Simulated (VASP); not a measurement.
# A VASP study of GdPtN (r2SCAN + U): structure first, properties next, part 3 of 6

Aim: relax GdPtN, then compute properties on the relaxed cell. The cell is invented: it takes the structure of a Materials Project entry for GdPPt (space group 187 there), with some of its atoms replaced by other elements, volume scaled by an estimate. It may not be a known or stable phase.

VASP 6.6.1, plane waves and PAW; the level of theory is named at each step.

So far. Step 2 (Full relaxation (r2SCAN + U)): It ends with forces that vanish by symmetry and a pressure of -0.09 GPa. The relaxed cell has a = 3.876, c = 3.540 Å (conventional setting).

**3. Single point with fields (r2SCAN + U)**

Level of this step: r2SCAN, DFT+U (Gd f 4 eV, Pt d 5.3 eV), spin-polarised from a ferromagnetic start (one magnetic atom a cell); plane waves and PAW (Pt, Gd, N); invented cell (VASP).

A single point on the relaxed cell gives a clean self-consistent state, with density, ELF and potential written out.

File INCAR:

```
SYSTEM = GdPtN
PREC = Accurate
ENCUT = 520
EDIFF = 1E-06
NELM = 100
ISMEAR = 0
SIGMA = 0.05
LREAL = .FALSE.
ALGO = Normal
METAGGA = R2SCAN
LASPH = .TRUE.
NBANDS = 24
ISPIN = 2
MAGMOM = 0 7 0
LDAU = .TRUE.
LDAUTYPE = 2
LDAUL = 2 3 -1
LDAUU = 5.3 4 0
LDAUJ = 0 0 0
LDAUPRINT = 1
LMAXMIX = 6
LORBIT = 11
LWAVE = .FALSE.
LCHARG = .TRUE.
ISIF = 2
LELF = .TRUE.
LVHAR = .TRUE.
```

File POSCAR:

```
GdPtN
1.0
    3.8758569733      0.0000000098      0.0000000000
   -1.9379279696      3.3565902311      0.0000000000
    0.0000000000      0.0000000000      3.5397518061
Pt Gd N
1 1 1
Direct
    0.3333333300      0.6666666700      0.5000000000
    0.0000000000      0.0000000000      0.0000000000
    0.6666666700      0.3333333300      0.5000000000
```

File KPOINTS:

```
Automatic mesh
0
Gamma
7 7 6
0 0 0
```

The projector-augmented-wave data sets are Pt, Gd and N (PBE family, release 64).

Command:

```
> mpirun -np 1 vasp_std
```

The log of the run:

```text
[banner, memory and clock lines left out]
running    1 mpi-ranks, on    1 nodes
 distrk:  each k-point on    1 cores,    1 groups
 distr:  one band on    1 cores,    1 groups

 POSCAR found type information on POSCAR PtGdN
 POSCAR found :  3 types and       3 ions
 [... a notice as in an earlier step ...]

 LDA part: xc-table for (None), standard interpolation
 POSCAR, INCAR and KPOINTS ok, starting setup
 FFT: planning ... GRIDC
 FFT: planning ... GRID_SOFT
 FFT: planning ... GRID
 WAVECAR not read
 entering main loop
       N       E                     dE             d eps       ncg     rms          rms(c)
DAV:   1     0.136640593804E+03    0.13664E+03   -0.13913E+04  4384   0.721E+03
DAV:   2    -0.808742849912E+02   -0.21751E+03   -0.18333E+03  4696   0.599E+02
DAV:   3    -0.103593815062E+03   -0.22720E+02   -0.22266E+02  4744   0.150E+02
DAV:   4    -0.106295352241E+03   -0.27015E+01   -0.26845E+01  5968   0.339E+01
DAV:   5    -0.106516009778E+03   -0.22066E+00   -0.22049E+00  5320   0.118E+01    0.784E+01
DAV:   6    -0.988545465346E+02    0.76615E+01   -0.43707E+01  3936   0.317E+02    0.111E+02
DAV:   7    -0.996487949421E+02   -0.79425E+00   -0.53988E+00  4880   0.172E+01    0.959E+01
DAV:   8    -0.100048167122E+03   -0.39937E+00   -0.58354E+00  5624   0.329E+01    0.524E+01
DAV:   9    -0.997580372348E+02    0.29013E+00   -0.19409E+00  5040   0.220E+01    0.178E+01
DAV:  10    -0.997417284007E+02    0.16309E-01   -0.97067E-01  5104   0.127E+01    0.459E+00
DAV:  11    -0.997415262608E+02    0.20214E-03   -0.10314E-01  5360   0.289E+00    0.223E+00
DAV:  12    -0.997412400523E+02    0.28621E-03   -0.21742E-02  4952   0.124E+00    0.114E+00
DAV:  13    -0.997415680190E+02   -0.32797E-03   -0.30207E-03  5392   0.557E-01    0.457E-01
DAV:  14    -0.997416540479E+02   -0.86029E-04   -0.10950E-03  5752   0.313E-01    0.197E-01
DAV:  15    -0.997417065191E+02   -0.52471E-04   -0.21101E-04  5160   0.175E-01    0.168E-01
DAV:  16    -0.997417029173E+02    0.36019E-05   -0.29639E-05  5424   0.820E-02    0.128E-01
DAV:  17    -0.997417055543E+02   -0.26370E-05   -0.76783E-06  4928   0.345E-02    0.816E-02
DAV:  18    -0.997417056217E+02   -0.67373E-07   -0.12694E-06  2824   0.208E-02
   1 F= -.99741706E+02 E0= -.99740961E+02  d E =-.149007E-02  mag=     7.0961
```

Elapsed: 3 min, on 1 MPI rank of Intel Xeon 6975P-C (Granite Rapids), shared host; peak memory 0.24 GiB.

From OUTCAR (step 3):

```text
  LATTYP: Found a hexagonal cell.
 ALAT       =     3.8758569733
 C/A-ratio  =     0.9132823606

The static configuration has the point symmetry D_3h.

 Found     32 irreducible k-points:

   dimension x,y,z NGX =    30 NGY =   30 NGZ =   28
   dimension x,y,z NGXF=    60 NGYF=   60 NGZF=   56

   ENCUT  =  520.0 eV  38.22 Ry    6.18 a.u.   7.21  7.21  6.58*2*pi/ulx,y,z

   NELECT =      33.0000    total number of electrons

atom =   1  type =  1  l = 2

 onsite density matrix

spin component  1

  0.8726  0.0000 -0.0000  0.0000  0.0000
  0.0000  0.9149 -0.0000  0.0000 -0.0000
 -0.0000 -0.0000  0.8195  0.0000 -0.0000
  0.0000  0.0000  0.0000  0.9149  0.0000
  0.0000 -0.0000 -0.0000  0.0000  0.8726

spin component  2

  0.8903  0.0000 -0.0000  0.0000  0.0000
  0.0000  0.9261 -0.0000  0.0000 -0.0000
 -0.0000 -0.0000  0.8386 -0.0000 -0.0000
  0.0000  0.0000 -0.0000  0.9261  0.0000
  0.0000 -0.0000 -0.0000  0.0000  0.8903

 occupancies and eigenvectors

  o =  0.8195  v =  0.0000  0.0000  1.0000 -0.0000  0.0000  0.0000  0.0000  0.0000  0.0000  0.0000      0.0000  0.0000  0.0000  0.0000  0.0000  0.0000  0.0000  0.0000  0.0000  0.0000
  o =  0.8386  v =  0.0000  0.0000  0.0000  0.0000  0.0000  0.0000  0.0000  1.0000  0.0000  0.0000      0.0000  0.0000  0.0000  0.0000  0.0000  0.0000  0.0000  0.0000  0.0000  0.0000
  o =  0.8726  v =  0.5699  0.0000 -0.0000  0.0000 -0.8217  0.0000  0.0000  0.0000  0.0000  0.0000      0.0000  0.0000  0.0000  0.0000  0.0000  0.0000  0.0000  0.0000  0.0000  0.0000
  o =  0.8726  v = -0.8217  0.0000  0.0000  0.0000 -0.5699  0.0000  0.0000  0.0000  0.0000  0.0000      0.0000  0.0000  0.0000  0.0000  0.0000  0.0000  0.0000  0.0000  0.0000  0.0000
  o =  0.8903  v =  0.0000  0.0000  0.0000  0.0000  0.0000  0.5695  0.0000  0.0000  0.0000 -0.8220      0.0000  0.0000  0.0000  0.0000  0.0000  0.0000  0.0000  0.0000  0.0000  0.0000
  o =  0.8903  v =  0.0000  0.0000  0.0000  0.0000  0.0000 -0.8220  0.0000  0.0000  0.0000 -0.5695      0.0000  0.0000  0.0000  0.0000  0.0000  0.0000  0.0000  0.0000  0.0000  0.0000
  o =  0.9149  v =  0.0000  0.8859 -0.0000 -0.4638  0.0000  0.0000  0.0000  0.0000  0.0000  0.0000      0.0000  0.0000  0.0000  0.0000  0.0000  0.0000  0.0000  0.0000  0.0000  0.0000
  o =  0.9149  v =  0.0000  0.4638 -0.0000  0.8859  0.0000  0.0000  0.0000  0.0000  0.0000  0.0000      0.0000  0.0000  0.0000  0.0000  0.0000  0.0000  0.0000  0.0000  0.0000  0.0000
  o =  0.9261  v =  0.0000  0.0000  0.0000  0.0000  0.0000  0.0000  0.8859 -0.0000 -0.4638  0.0000      0.0000  0.0000  0.0000  0.0000  0.0000  0.0000  0.0000  0.0000  0.0000  0.0000
  o =  0.9261  v =  0.0000  0.0000  0.0000  0.0000  0.0000  0.0000  0.4638 -0.0000  0.8859  0.0000      0.0000  0.0000  0.0000  0.0000  0.0000  0.0000  0.0000  0.0000  0.0000  0.0000

atom =   2  type =  2  l = 3

 onsite density matrix

spin component  1

  0.9916  0.0000 -0.0000  0.0000 -0.0000 -0.0000  0.0000
  0.0000  0.9931  0.0000 -0.0000 -0.0000  0.0000  0.0000
 -0.0000  0.0000  0.9923  0.0000  0.0000 -0.0000  0.0000
  0.0000 -0.0000  0.0000  0.9914  0.0000 -0.0000 -0.0000
 -0.0000 -0.0000  0.0000  0.0000  0.9923 -0.0000 -0.0000
 -0.0000  0.0000 -0.0000 -0.0000 -0.0000  0.9931 -0.0000
  0.0000  0.0000  0.0000 -0.0000 -0.0000 -0.0000  0.9914

spin component  2

  0.0052  0.0000 -0.0000 -0.0000 -0.0000  0.0000  0.0000
  0.0000  0.0102  0.0000 -0.0000 -0.0000  0.0000 -0.0000
 -0.0000  0.0000  0.0066  0.0000  0.0000 -0.0000  0.0000
 -0.0000 -0.0000  0.0000  0.0046  0.0000 -0.0000 -0.0000
 -0.0000 -0.0000  0.0000  0.0000  0.0066 -0.0000 -0.0000
  0.0000  0.0000 -0.0000 -0.0000 -0.0000  0.0102  0.0000
  0.0000 -0.0000  0.0000 -0.0000 -0.0000  0.0000  0.0025

 occupancies and eigenvectors

  o =  0.0025  v =  0.0000  0.0000  0.0000  0.0000  0.0000  0.0000  0.0000 -0.0000 -0.0000 -0.0000 -0.0000  0.0000 -0.0000  1.0000      0.0000  0.0000  0.0000  0.0000  0.0000  0.0000  0.0000  0.0000  0.0000  0.0000  0.0000  0.0000  0.0000  0.0000
  o =  0.0046  v =  0.0000  0.0000  0.0000  0.0000  0.0000  0.0000  0.0000  0.0000 -0.0000  0.0000 -1.0000  0.0000 -0.0000 -0.0000      0.0000  0.0000  0.0000  0.0000  0.0000  0.0000  0.0000  0.0000  0.0000  0.0000  0.0000  0.0000  0.0000  0.0000
  o =  0.0052  v =  0.0000  0.0000  0.0000  0.0000  0.0000  0.0000  0.0000  1.0000 -0.0000  0.0000  0.0000  0.0000 -0.0000  0.0000      0.0000  0.0000  0.0000  0.0000  0.0000  0.0000  0.0000  0.0000  0.0000  0.0000  0.0000  0.0000  0.0000  0.0000
  o =  0.0066  v =  0.0000  0.0000  0.0000  0.0000  0.0000  0.0000  0.0000  0.0000  0.0000 -0.8859 -0.0000  0.4638 -0.0000 -0.0000      0.0000  0.0000  0.0000  0.0000  0.0000  0.0000  0.0000  0.0000  0.0000  0.0000  0.0000  0.0000  0.0000  0.0000
  o =  0.0066  v =  0.0000  0.0000  0.0000  0.0000  0.0000  0.0000  0.0000  0.0000 -0.0000 -0.4638 -0.0000 -0.8859 -0.0000  0.0000      0.0000  0.0000  0.0000  0.0000  0.0000  0.0000  0.0000  0.0000  0.0000  0.0000  0.0000  0.0000  0.0000  0.0000
  o =  0.0102  v =  0.0000  0.0000  0.0000  0.0000  0.0000  0.0000  0.0000  0.0000  0.1213 -0.0000  0.0000 -0.0000 -0.9926  0.0000      0.0000  0.0000  0.0000  0.0000  0.0000  0.0000  0.0000  0.0000  0.0000  0.0000  0.0000  0.0000  0.0000  0.0000
  o =  0.0102  v =  0.0000  0.0000  0.0000  0.0000  0.0000  0.0000  0.0000 -0.0000 -0.9926  0.0000  0.0000  0.0000 -0.1213 -0.0000      0.0000  0.0000  0.0000  0.0000  0.0000  0.0000  0.0000  0.0000  0.0000  0.0000  0.0000  0.0000  0.0000  0.0000
  o =  0.9914  v =  0.0000 -0.0000  0.0001 -0.0000 -0.0001 -0.0000 -1.0000  0.0000  0.0000  0.0000  0.0000  0.0000  0.0000  0.0000      0.0000  0.0000  0.0000  0.0000  0.0000  0.0000  0.0000  0.0000  0.0000  0.0000  0.0000  0.0000  0.0000  0.0000
  o =  0.9914  v =  0.0000 -0.0001 -0.0000 -1.0000  0.0000 -0.0001  0.0000  0.0000  0.0000  0.0000  0.0000  0.0000  0.0000  0.0000      0.0000  0.0000  0.0000  0.0000  0.0000  0.0000  0.0000  0.0000  0.0000  0.0000  0.0000  0.0000  0.0000  0.0000
  o =  0.9916  v =  1.0000 -0.0000  0.0001  0.0000  0.0002  0.0000  0.0000  0.0000  0.0000  0.0000  0.0000  0.0000  0.0000  0.0000      0.0000  0.0000  0.0000  0.0000  0.0000  0.0000  0.0000  0.0000  0.0000  0.0000  0.0000  0.0000  0.0000  0.0000
  o =  0.9923  v = -0.0000 -0.0000  0.8859 -0.0000 -0.4638  0.0000  0.0002  0.0000  0.0000  0.0000  0.0000  0.0000  0.0000  0.0000      0.0000  0.0000  0.0000  0.0000  0.0000  0.0000  0.0000  0.0000  0.0000  0.0000  0.0000  0.0000  0.0000  0.0000
  o =  0.9923  v = -0.0002 -0.0000  0.4638  0.0000  0.8859  0.0000 -0.0000  0.0000  0.0000  0.0000  0.0000  0.0000  0.0000  0.0000      0.0000  0.0000  0.0000  0.0000  0.0000  0.0000  0.0000  0.0000  0.0000  0.0000  0.0000  0.0000  0.0000  0.0000
  o =  0.9931  v = -0.0000 -0.5697 -0.0000  0.0000 -0.0000  0.8218  0.0000  0.0000  0.0000  0.0000  0.0000  0.0000  0.0000  0.0000      0.0000  0.0000  0.0000  0.0000  0.0000  0.0000  0.0000  0.0000  0.0000  0.0000  0.0000  0.0000  0.0000  0.0000
  o =  0.9931  v =  0.0000  0.8218  0.0000 -0.0002  0.0000  0.5697 -0.0000  0.0000  0.0000  0.0000  0.0000  0.0000  0.0000  0.0000      0.0000  0.0000  0.0000  0.0000  0.0000  0.0000  0.0000  0.0000  0.0000  0.0000  0.0000  0.0000  0.0000  0.0000

 E-fermi :   6.9235

 spin component 1
 k-point     1 :       0.0000    0.0000    0.0000
  band No.  band energies     occupation
    ...
     17       2.3273      1.00000
     18       5.0326      1.00000
     19       5.1081      1.00000
     20       6.7528      1.00000
     21       6.7528      1.00000
     22       9.1067      0.00000
     23      10.6562      0.00000
     24      10.6562      0.00000

 k-point     2 :       0.1429    0.0000    0.0000
  band No.  band energies     occupation
    ...
     17       2.2484      1.00000
     18       5.0804      1.00000
     19       5.3328      1.00000
     20       6.6613      1.00000
     21       6.7727      0.99999
     22       8.8566      0.00000
     23      10.5492      0.00000
     24      10.5813      0.00000

 k-point     3 :       0.2857    0.0000    0.0000
  band No.  band energies     occupation
    ...
     16       1.9315      1.00000
     17       2.0746      1.00000
     18       4.4341      1.00000
     19       5.3533      1.00000
     20       6.2212      1.00000
     21       7.6811      0.00000
     22       9.0856      0.00000
     23      10.3620      0.00000
     24      10.7345      0.00000

 k-point     4 :       0.4286    0.0000    0.0000
  band No.  band energies     occupation
    ...
     16       1.6174      1.00000
     17       1.9376      1.00000
     18       3.0061      1.00000
     19       5.6137      1.00000
     20       5.8748      1.00000
     21       8.3801      0.00000
     22       9.8895      0.00000
     23      10.6460      0.00000
     24      10.8913      0.00000

  Total        0.0777528      0.0777528      0.0154004      0.0000000      0.0000000      0.0000000
  in kB        2.7051288      2.7051282      0.5358021      0.0000004      0.0000000      0.0000000
  external PRESSURE =       1.9820197 kB  Pullay stress =       0.0000000 kB

  energy-cutoff  :      520.00
  volume of cell :       46.05
      direct lattice vectors                 reciprocal lattice vectors
     3.875856973  0.000000010  0.000000000     0.258007456  0.148960651  0.000000000
    -1.937927970  3.356590231  0.000000000    -0.000000001  0.297921381  0.000000000
     0.000000000  0.000000000  3.539751806     0.000000000  0.000000000  0.282505683

 POSITION                                       TOTAL-FORCE (eV/Angst)
 -----------------------------------------------------------------------------------
      0.00000      2.23773      1.76988         0.000000     -0.000000      0.000000
      0.00000      0.00000      0.00000        -0.000000      0.000000      0.000000
      1.93793      1.11886      1.76988         0.000000      0.000000      0.000000
 -----------------------------------------------------------------------------------
    total drift:                               -0.000007      0.000004      0.000000

  FREE ENERGIE OF THE ION-ELECTRON SYSTEM (eV)
  ---------------------------------------------------
  free  energy   TOTEN  =       -99.7417056217 eV

  energy  without entropy=      -99.7402155495  energy(sigma->0) =      -99.74096059

 total charge
# of ion       s       p       d       f       tot
--------------------------------------------------
    1        0.711   0.513   8.794   0.000  10.018
    2        2.038   5.655   0.531   6.984  15.208
    3        1.267   2.258   0.000   0.000   3.525
--------------------------------------------------
tot          4.017   8.426   9.325   6.984  28.751

 magnetization (x)
# of ion       s       p       d       f       tot
--------------------------------------------------
    1        0.003   0.034  -0.077   0.000  -0.040
    2       -0.007  -0.128   0.098   6.895   6.858
    3       -0.004  -0.073   0.000   0.000  -0.077
--------------------------------------------------
tot         -0.008  -0.167   0.021   6.895   6.740

[... 2 parts as in an earlier step ...]

[... 11 further parts left out ...]
```

With spin, VASP writes an ELF for each channel.

This step gave:

```yaml
scf_cycles: 18
free_energy_toten: -99.7417 eV
energy_at_zero_smearing: -99.7410 eV
pressure: 0.1982 GPa
```

Valence electrons inside each PAW sphere by angular momentum. Sphere charges, by row:

| atom | s (e) | p (e) | d (e) | f (e) | tot (e) |
| --- | --- | --- | --- | --- | --- |
| Pt1 | 0.711 | 0.513 | 8.794 | 0 | 10.02 |
| Gd2 | 2.038 | 5.655 | 0.531 | 6.984 | 15.21 |
| N3 | 1.267 | 2.258 | 0 | 0 | 3.525 |

Spin density in the ab plane at fractional z = 0.500, with atoms of Pt and N within 0.2 Å of it.

Ten even steps from '0' (-0.090 e/Å³) to '9' (0.009 e/Å³), each cell a mean:
```
99998888899999
99987777889999
99876556789999
98765456899999
88654467888888
88655678887788
88767788754578
88888887410378
99999885100478
99999874214789
99999876567899
99999888888999
99999988899999
```
Columns run along a (3.9 Å), rows up along b (3.9 Å). Atoms in or near the plane, at fractional coordinates: Pt at (0.33, 0.67), N at (0.67, 0.33).

ELF of up spins in the ab plane at fractional z = 0.500, with atoms of Pt and N within 0.2 Å of it. It is the smooth field of the valence electrons, not physical close to the nuclei.

Ten even steps from '_' (0.01) to '@' (0.76), each cell a mean:
```
__::======--------====--..__
::==++++--....::==++++--....
--====--______..==++==::....
--==--________..--==----::::
----..________::----++**++==
--::..______..--==##%%@@%%++
----::..::::--++%%@@@@@@@@**
--========--==%%@@++++%%@@++
--==++==--==##@@**::++@@%%==
--====----++%%@@####%%%%++--
::::::::--++%%@@@@@@%%**--::
__......--==**####**==--....
____..::--------------::..__
```
Columns run along a (3.9 Å), rows up along b (3.9 Å). Atoms in or near the plane, at fractional coordinates: Pt at (0.33, 0.67), N at (0.67, 0.33).

Valence density in the ab plane at fractional z = 0.500, with atoms of Pt and N within 0.2 Å of it. It is the smooth field of the valence electrons, not physical close to the nuclei.

Ten even steps from '0' (0.1 e/Å³) to '9' (3.5 e/Å³), each cell a mean:
```
00001222110000
00013444210000
00246775310000
01369985210000
12579963100000
13577642112211
12444321245521
11222112589631
00110014898520
00000015785200
00000013442000
00000012210000
00000011100000
```
Columns run along a (3.9 Å), rows up along b (3.9 Å). Atoms in or near the plane, at fractional coordinates: Pt at (0.33, 0.67), N at (0.67, 0.33).

In this run the pressure is 0.20 GPa, small enough to go on.

**4. Band structure (r2SCAN + U)**

This step: r2SCAN, DFT+U (Gd f 4 eV, Pt d 5.3 eV), spin-polarised from a ferromagnetic start; plane waves and PAW (Pt, Gd, N); invented cell (VASP 6.6.1).

Levels along the symmetry lines show where the bands peak and cross; KPOINTS_OPT computes them in the converged potential.

INCAR: that of step 3 with these lines changed.

```diff
@@ -11,5 +11,5 @@
 LASPH = .TRUE.
-NBANDS = 24
+NBANDS = 31
 ISPIN = 2
-MAGMOM = 0 7 0
+MAGMOM = -0.04 6.858 -0.077
 LDAU = .TRUE.
@@ -23,5 +23,2 @@
 LWAVE = .FALSE.
-LCHARG = .TRUE.
-ISIF = 2
-LELF = .TRUE.
-LVHAR = .TRUE.
+LCHARG = .FALSE.
```

POSCAR is that of step 3.

KPOINTS is that of step 3.

File KPOINTS_OPT:

```
Line mode
16
Line-mode
Reciprocal
  0.00000000   0.00000000   0.00000000 GAMMA
  0.50000000   0.00000000   0.00000000 M

  0.50000000   0.00000000   0.00000000 M
  0.33333333   0.33333333   0.00000000 K

  0.33333333   0.33333333   0.00000000 K
  0.00000000   0.00000000   0.00000000 GAMMA

  0.00000000   0.00000000   0.00000000 GAMMA
  0.00000000   0.00000000   0.50000000 A

  0.00000000   0.00000000   0.50000000 A
  0.50000000   0.00000000   0.50000000 L

  0.50000000   0.00000000   0.50000000 L
  0.33333333   0.33333333   0.50000000 H

  0.33333333   0.33333333   0.50000000 H
  0.00000000   0.00000000   0.50000000 A

  0.50000000   0.00000000   0.50000000 L
  0.50000000   0.00000000   0.00000000 M

  0.33333333   0.33333333   0.00000000 K
  0.33333333   0.33333333   0.50000000 H
```

Command:

```
> mpirun -np 1 vasp_std
```

The log of the run:

```text
[... set-up lines as in an earlier step ...]
 entering main loop
       N       E                     dE             d eps       ncg     rms          rms(c)
DAV:   1     0.145338941033E+03    0.14534E+03   -0.12775E+04  5920   0.547E+03
DAV:   2    -0.802586990239E+02   -0.22560E+03   -0.19141E+03  6247   0.589E+02
DAV:   3    -0.103727684652E+03   -0.23469E+02   -0.22963E+02  6256   0.127E+02
DAV:   4    -0.106287363640E+03   -0.25597E+01   -0.25371E+01  7493   0.253E+01
DAV:   5    -0.106458932241E+03   -0.17157E+00   -0.17142E+00  6331   0.853E+00    0.742E+01
DAV:   6    -0.990514033005E+02    0.74075E+01   -0.35212E+01  5388   0.245E+02    0.104E+02
DAV:   7    -0.997269259948E+02   -0.67552E+00   -0.31553E+00  5242   0.127E+01    0.897E+01
DAV:   8    -0.996076815839E+02    0.11924E+00   -0.13921E+00  6506   0.232E+01    0.466E+01
DAV:   9    -0.997396212742E+02   -0.13194E+00   -0.10470E+00  6420   0.223E+01    0.134E+01
DAV:  10    -0.997509100511E+02   -0.11289E-01   -0.17106E-01  6190   0.333E+00    0.899E+00
DAV:  11    -0.997438230227E+02    0.70870E-02   -0.29106E-02  6371   0.150E+00    0.657E+00
DAV:  12    -0.997408181589E+02    0.30049E-02   -0.60099E-03  6614   0.900E-01    0.569E+00
DAV:  13    -0.997429384830E+02   -0.21203E-02   -0.37413E-03  7325   0.689E-01    0.270E+00
DAV:  14    -0.997423195371E+02    0.61895E-03   -0.11801E-03  6572   0.336E-01    0.183E+00
DAV:  15    -0.997416800905E+02    0.63945E-03   -0.18185E-03  6821   0.569E-01    0.609E-01
DAV:  16    -0.997417040625E+02   -0.23972E-04   -0.41669E-04  6318   0.256E-01    0.251E-01
DAV:  17    -0.997417020996E+02    0.19629E-05   -0.34270E-05  6969   0.503E-02    0.119E-01
DAV:  18    -0.997417046791E+02   -0.25795E-05   -0.15171E-05  6753   0.346E-02    0.434E-02
DAV:  19    -0.997417048739E+02   -0.19478E-06   -0.19220E-06  4440   0.259E-02
   1 F= -.99741705E+02 E0= -.99740961E+02  d E =-.148703E-02  mag=     7.0959
 Start KPOINTS_OPT (optional k-point list driver)
k-point batch [1-32\144]
       N       E                     dE             ncg
DAV:   1     0.352771036121E+04   -0.20135E+05     5960
DAV:   2    -0.332781850319E+04   -0.68555E+04     6033
DAV:   3    -0.411829995453E+04   -0.79048E+03     5726
DAV:   4    -0.420004146182E+04   -0.81742E+02     7320
DAV:   5    -0.420606569159E+04   -0.60242E+01     5809
DAV:   6    -0.420667300581E+04   -0.60731E+00     6557
DAV:   7    -0.420669268141E+04   -0.19676E-01     5753
DAV:   8    -0.420669360400E+04   -0.92259E-03     6475
DAV:   9    -0.420669363242E+04   -0.28424E-04     5056
DAV:  10    -0.420669363369E+04   -0.12726E-05     3229
DAV:  11    -0.420669363406E+04   -0.36052E-06     2908
[...]
k-point batch [129-144\144]
       N       E                     dE             ncg
DAV:   1     0.199993381554E+05   -0.17275E+05     3024
DAV:   2     0.166496715202E+05   -0.33497E+04     3042
DAV:   3     0.162679019796E+05   -0.38177E+03     2902
DAV:   4     0.162266429520E+05   -0.41259E+02     3652
DAV:   5     0.162246894435E+05   -0.19535E+01     3026
DAV:   6     0.162244363944E+05   -0.25305E+00     3231
DAV:   7     0.162244298067E+05   -0.65877E-02     3033
DAV:   8     0.162244294002E+05   -0.40657E-03     3244
DAV:   9     0.162244293898E+05   -0.10350E-04     2571
DAV:  10     0.162244293893E+05   -0.49649E-06     1629
```

Elapsed: 11 min, on 1 MPI rank; peak memory 0.31 GiB.

(Continued in part 4 of 6.)

[Lines on the potential files, build, host, timing and source positions are cut from VASP's logs without a mark.]

[Logs are printed without paths, hosts, clocks, repeated set-up lines and the standing remarks that a program may print on its own settings, such as how far it seeks lower states.]

[Hosts, paths, dates, database ids (printed as entryN), source tags and the programs' standing remarks are cut or masked in the printed files.]

[A measured line is paired with the nearest computed mode of its activity, which favours agreement.]

[In band tables of VASP the shares of atoms and orbitals are scaled to a sum of 1 inside the atoms' spheres.]
